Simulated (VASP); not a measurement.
Method: r2SCAN meta-GGA, VASP's PBE PAW potentials (set 64) (plane waves; VASP).

Input for VASP

POSCAR:
```
Ba
1
   -2.5399144030     2.5399144030     2.5399144030
    2.5399144030    -2.5399144030     2.5399144030
    2.5399144030     2.5399144030    -2.5399144030
Ba
1
Direct
  0.0000000000   0.0000000000   0.0000000000
```

**INCAR**
```
SYSTEM=Ba
PREC=Normal; ENCUT=400; LREAL=F
LASPH=T
EDIFF=1E-5; NELM=100; NELMIN=4
ALGO=Normal; LMAXMIX=4; LMIXTAU=T
ISMEAR=1; SIGMA=0.1
METAGGA=R2SCAN
IBRION=2; NSW=20; ISIF=2
EDIFFG=-0.03
LWAVE=F; LCHARG=F
```

**KPOINTS**
```
Automatic mesh
0
G
11 11 11
0 0 0
```

POTCAR, in this order: Ba_sv (PBE.64 set). Program: vasp_std.

The resulting files:

### OSZICAR
```
       N       E                     dE             d eps       ncg     rms          rms(c)
DAV:   1     0.269610295553E+02    0.26961E+02   -0.38461E+03  1008   0.769E+02
DAV:   2    -0.268589363095E+02   -0.53820E+02   -0.52920E+02  1218   0.144E+02
DAV:   3    -0.291911744400E+02   -0.23322E+01   -0.23158E+01  1300   0.345E+01
DAV:   4    -0.292445380311E+02   -0.53364E-01   -0.53342E-01  1642   0.451E+00
DAV:   5    -0.292448998966E+02   -0.36187E-03   -0.36174E-03  1426   0.258E-01    0.150E+00
DAV:   6    -0.258207085655E+02    0.34242E+01   -0.10089E+00  1503   0.749E+00    0.132E+00
DAV:   7    -0.258775143853E+02   -0.56806E-01   -0.48980E-02  1131   0.224E+00    0.143E+00
DAV:   8    -0.262846095971E+02   -0.40710E+00   -0.13818E-01  1089   0.443E+00    0.413E-01
DAV:   9    -0.261791246485E+02    0.10548E+00   -0.56077E-02  1197   0.274E+00    0.246E-01
DAV:  10    -0.261115319090E+02    0.67593E-01   -0.14791E-01  1111   0.415E+00    0.211E-01
DAV:  11    -0.261132683639E+02   -0.17365E-02   -0.88756E-04  1644   0.181E-01    0.203E-01
DAV:  12    -0.262347801057E+02   -0.12151E+00   -0.45529E-02  1015   0.208E+00    0.172E-01
DAV:  13    -0.264386026225E+02   -0.20382E+00   -0.23998E-01  1254   0.420E+00    0.119E-01
DAV:  14    -0.264038223692E+02    0.34780E-01   -0.74731E-02  1097   0.273E+00    0.162E-01
DAV:  15    -0.264242592905E+02   -0.20437E-01   -0.79624E-03  1167   0.836E-01    0.160E-01
DAV:  16    -0.264107093043E+02    0.13550E-01   -0.36695E-03  1104   0.526E-01    0.169E-01
DAV:  17    -0.264206321297E+02   -0.99228E-02   -0.34841E-03  1130   0.569E-01    0.137E-01
DAV:  18    -0.264354167725E+02   -0.14785E-01   -0.13571E-02  1101   0.103E+00    0.109E-01
DAV:  19    -0.264348385202E+02    0.57825E-03   -0.14747E-03  1012   0.394E-01    0.826E-02
DAV:  20    -0.264357401909E+02   -0.90167E-03   -0.87284E-04  1054   0.330E-01    0.586E-02
DAV:  21    -0.264354711370E+02    0.26905E-03   -0.44549E-04  1437   0.208E-01    0.314E-02
DAV:  22    -0.264354069161E+02    0.64221E-04   -0.36761E-05  1230   0.464E-02    0.207E-02
DAV:  23    -0.264353574149E+02    0.49501E-04   -0.15453E-04  1093   0.119E-01    0.110E-02
DAV:  24    -0.264353508489E+02    0.65660E-05   -0.29650E-05  1451   0.561E-02
   1 F= -.26435351E+02 E0= -.26435606E+02  d E =-.264354E+02
```

File OUTCAR:
```
------------------------ aborting loop because EDIFF is reached ----------------------------------------
  FORCE on cell =-STRESS in cart. coord.  units (eV):
  Direction    XX          YY          ZZ          XY          YZ          ZX
  --------------------------------------------------------------------------------------
  Total       -0.0114825     -0.0114825     -0.0114825      0.0000000      0.0000000      0.0000000
  in kB       -0.2806922     -0.2806922     -0.2806922      0.0000000      0.0000000      0.0000000
  external PRESSURE =      -0.2806922 kB  Pullay stress =       0.0000000 kB
  volume of cell :       65.54
      direct lattice vectors                 reciprocal lattice vectors
    -2.539914403  2.539914403  2.539914403     0.000000000  0.196857028  0.196857028
     2.539914403 -2.539914403  2.539914403     0.196857028  0.000000000  0.196857028
     2.539914403  2.539914403 -2.539914403     0.196857028  0.196857028  0.000000000
 POSITION                                       TOTAL-FORCE (eV/Angst)
 -----------------------------------------------------------------------------------
      0.00000      0.00000      0.00000        -0.000000      0.000000      0.000000
 -----------------------------------------------------------------------------------
    total drift:                                0.000000      0.000000     -0.000000
  FREE ENERGIE OF THE ION-ELECTRON SYSTEM (eV)
  ---------------------------------------------------
  free  energy   TOTEN  =       -26.4353508489 eV

  energy  without entropy=      -26.4361155209  energy(sigma->0) =      -26.43560574

 reached required accuracy - stopping structural energy minimisation
```
(Selected blocks of OUTCAR.)

### OUTCAR
```
 val. band max:        1.5040586122   @ k =  -0.3636   0.4545   0.2727

 cond. band min:       1.6066760292   @ k =  -0.4545   0.4545   0.2727


 Fermi energy:         1.5830608189

 k-point     1 :       0.0000    0.0000    0.0000
  band No.  band energies     occupation
      1     -28.3889      2.00000
      2     -12.9404      2.00000
      3     -12.9404      2.00000
      4     -12.9404      2.00000
      5      -1.2693      2.00000
      6       3.6877      0.00000
      7       3.6877      0.00000
      8       3.6877      0.00000
      9       4.9940      0.00000

 k-point     2 :       0.0909    0.0000    0.0000
  band No.  band energies     occupation
      1     -28.3858      2.00000
      2     -12.9759      2.00000
      3     -12.9510      2.00000
      4     -12.9407      2.00000
      5      -1.1142      2.00000
      6       3.5526     -0.00000
      7       3.6003      0.00000
      8       3.8422      0.00000
      9       4.7926      0.00000

 k-point     3 :       0.1818    0.0000    0.0000
  band No.  band energies     occupation
      1     -28.3775      2.00000
      2     -13.0690      2.00000
      3     -12.9792      2.00000
      4     -12.9415      2.00000
      5      -0.6822      2.00000
      6       3.2277     -0.00000
      7       3.2399     -0.00000
      8       4.2963      0.00000
      9       4.6770      0.00000

 k-point     4 :       0.2727    0.0000    0.0000
  band No.  band energies     occupation
      1     -28.3665      2.00000
      2     -13.1867      2.00000
      3     -13.0158      2.00000
      4     -12.9427      2.00000
      5      -0.0825      2.00000
      6       2.7585     -0.00000
      7       2.9032     -0.00000
      8       4.8382      0.00000
      9       5.0186      0.00000

 k-point     5 :       0.3636    0.0000    0.0000
  band No.  band energies     occupation
      1     -28.3563      2.00000
      2     -13.2910      2.00000
      3     -13.0489      2.00000
...
```

Unless said otherwise, spin-orbit coupling is left out, though it shifts the bands of the heavy elements here.

The compound is Ba in the bcc structure. It was relaxed first.
